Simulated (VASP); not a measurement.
Level of theory: PBE GGA, VASP's PBE PAW potentials (set 64) (plane waves; VASP).

Input for VASP

INCAR:
```
ALGO=Normal
DIPOL=0.5 0.5 0.5
EDIFF=1E-6
ENCUT=450
GGA=PE
IDIPOL=3
ISMEAR=1
LASPH=T
LCHARG=F
LDIPOL=T
LMAXMIX=6
LORBIT=11
LREAL=Auto
LVHAR=T
LWAVE=F
NELM=100
NELMIN=4
PREC=Normal
SIGMA=0.1
SYMPREC=1E-4
SYSTEM=SrTiO3 on KTaO3
```

POSCAR:
```
SrTiO3 on KTaO3
1
    3.9050000000     0.0000000000     0.0000000000
    0.0000000000     3.9050000000     0.0000000000
    0.0000000000     0.0000000000    29.0425000000
Ta O K Ti Sr
2 12 2 2 2
Direct
  0.5000000000   0.5000000000   0.2502716817
  0.5000000000   0.5000000000   0.3943772767
  0.0000000000   0.5000000000   0.2393911886
  0.5000000000   0.0000000000   0.2393398433
  0.0000000000   0.5000000000   0.3874411515
  0.5000000000   0.5000000000   0.3132673630
  0.5000000000   0.0000000000   0.3870795266
  0.5000000000   0.5000000000   0.4577210077
  0.5000000000   0.5000000000   0.5580894738
  0.0000000000   0.0000000000   0.5471756035
  0.5000000000   0.5000000000   0.6844149459
  0.0000000000   0.5000000000   0.6162841005
  0.0000000000   0.0000000000   0.6832002462
  0.0000000000   0.5000000000   0.7520999666
  0.0000000000   0.0000000000   0.3202537547
  0.0000000000   0.0000000000   0.4605275869
  0.0000000000   0.5000000000   0.5525870252
  0.0000000000   0.5000000000   0.6861937862
  0.5000000000   0.0000000000   0.6139522390
  0.5000000000   0.0000000000   0.7423652325
```

File KPOINTS:
```
Automatic mesh
0
Gamma
6 6 1
0 0 0
```

POTCAR, in this order: Ta O K_sv Ti Sr_sv (PBE.64 set). Program: vasp_std. Read from the step before: WAVECAR.

Output of the run:

**OSZICAR**
```
       N       E                     dE             d eps       ncg     rms          rms(c)
DAV:   1    -0.158124654593E+03   -0.15812E+03   -0.56372E-04  3552   0.265E-01    0.138E-01
DAV:   2    -0.158129749250E+03   -0.50947E-02   -0.59911E-03  3592   0.786E-01    0.403E-01
DAV:   3    -0.158123476606E+03    0.62726E-02   -0.27055E-03  3544   0.523E-01    0.413E-02
DAV:   4    -0.158123617459E+03   -0.14085E-03   -0.42179E-04  3000   0.642E-02    0.104E-02
DAV:   5    -0.158123629652E+03   -0.12193E-04   -0.27354E-05  3004   0.191E-02    0.605E-03
DAV:   6    -0.158123629990E+03   -0.33744E-06   -0.22878E-06  2164   0.603E-03
   1 F= -.15812363E+03 E0= -.15812323E+03  d E =-.119921E-02
```

**OUTCAR**
```
------------------------ aborting loop because EDIFF is reached ----------------------------------------
  FORCE on cell =-STRESS in cart. coord.  units (eV):
  Direction    XX          YY          ZZ          XY          YZ          ZX
  --------------------------------------------------------------------------------------
  Total        5.4372675      6.2450104      8.8571631      0.0000000      0.0000000      0.0000000
  in kB       19.6704914     22.5926759     32.0427036      0.0000000      0.0000000      0.0000000
  external PRESSURE =      24.7686236 kB  Pullay stress =       0.0000000 kB
  volume of cell :      442.87
      direct lattice vectors                 reciprocal lattice vectors
     3.905000000  0.000000000  0.000000000     0.256081946  0.000000000  0.000000000
     0.000000000  3.905000000  0.000000000     0.000000000  0.256081946  0.000000000
     0.000000000  0.000000000 29.042500000     0.000000000  0.000000000  0.034432297
 POSITION                                       TOTAL-FORCE (eV/Angst)
 -----------------------------------------------------------------------------------
      1.95250      1.95250      7.26852         0.000000      0.000000     -0.356355
      1.95250      1.95250     11.45370         0.000000      0.000000      0.381190
      0.00000      1.95250      6.95252         0.000000      0.000000     -0.077671
      1.95250      0.00000      6.95103         0.000000      0.000000     -0.073735
      0.00000      1.95250     11.25226         0.000000      0.000000     -0.299553
      1.95250      1.95250      9.09807         0.000000      0.000000      0.234603
      1.95250      0.00000     11.24176         0.000000      0.000000     -0.311464
      1.95250      1.95250     13.29336         0.000000      0.000000     -0.111568
      1.95250      1.95250     16.20831         0.000000      0.000000     -0.593622
      0.00000      0.00000     15.89135         0.000000      0.000000      0.078410
      1.95250      1.95250     19.87712         0.000000      0.000000      0.044153
      0.00000      1.95250     17.89843         0.000000      0.000000      0.672968
      0.00000      0.00000     19.84184         0.000000      0.000000      0.097319
      0.00000      1.95250     21.84286         0.000000      0.000000      0.030301
      0.00000      0.00000      9.30097         0.000000      0.000000     -0.186668
      0.00000      0.00000     13.37487         0.000000      0.000000     -0.421983
      0.00000      1.95250     16.04851         0.000000      0.000000      0.793647
      0.00000      1.95250     19.92878         0.000000      0.000000     -0.009387
      1.95250      0.00000     17.83071         0.000000      0.000000     -0.383107
      1.95250      0.00000     21.56014         0.000000      0.000000      0.492523
 -----------------------------------------------------------------------------------
    total drift:                                0.000000      0.000000      0.005770
  FREE ENERGIE OF THE ION-ELECTRON SYSTEM (eV)
  ---------------------------------------------------
  free  energy   TOTEN  =      -158.1236299898 eV

  energy  without entropy=     -158.1224307826  energy(sigma->0) =     -158.12323025

 total charge

# of ion       s       p       d       tot
------------------------------------------
    1        0.702   1.125   3.514   5.341
    2        0.722   1.227   3.581   5.530
    3        1.572   3.492   0.000   5.064
    4        1.572   3.492   0.000   5.064
    5        1.572   3.542   0.000   5.115
    6        1.575   3.488   0.000   5.064
    7        1.572   3.542   0.000   5.114
    8        1.582   3.439   0.000   5.021
    9        1.581   3.461   0.000   5.042
   10        1.577   3.456   0.000   5.033
   11        1.576   3.496   0.000   5.073
   12        1.579   3.479   0.000   5.058
   13        1.576   3.495   0.000   5.071
   14        1.573   3.398   0.000   4.970
   15        1.962   5.603   0.048   7.613
   16        1.964   5.603   0.051   7.617
   17        0.550   0.977   2.677   4.203
   18        0.585   1.124   2.723   4.432
   19        2.000   5.797   0.221   8.019
   20        2.003   5.784   0.224   8.010
--------------------------------------------------
tot         29.396  69.020  13.038 111.454
```
(Selected blocks of OUTCAR.)

This is a static run at fixed geometry: the electronic steps converged, but forces of up to 0.79 eV/Å remain, so the structure is not relaxed.  At this cut-off the stress carries a Pulay error, which pulls relaxed volumes low.

The cell is a thin slab with vacuum: two materials stacked on one in-plane lattice (3.905 Å), which strains them. The SrTiO3 part is shifted by half a lattice vector along x from the continued perovskite stacking, so the interface Ti does not sit above the O of the KO layer: this is a hypothetical registry, not the usual epitaxial interface. The KTaO3 part is made of charged KO and TaO2 layers, so the slab is polar.
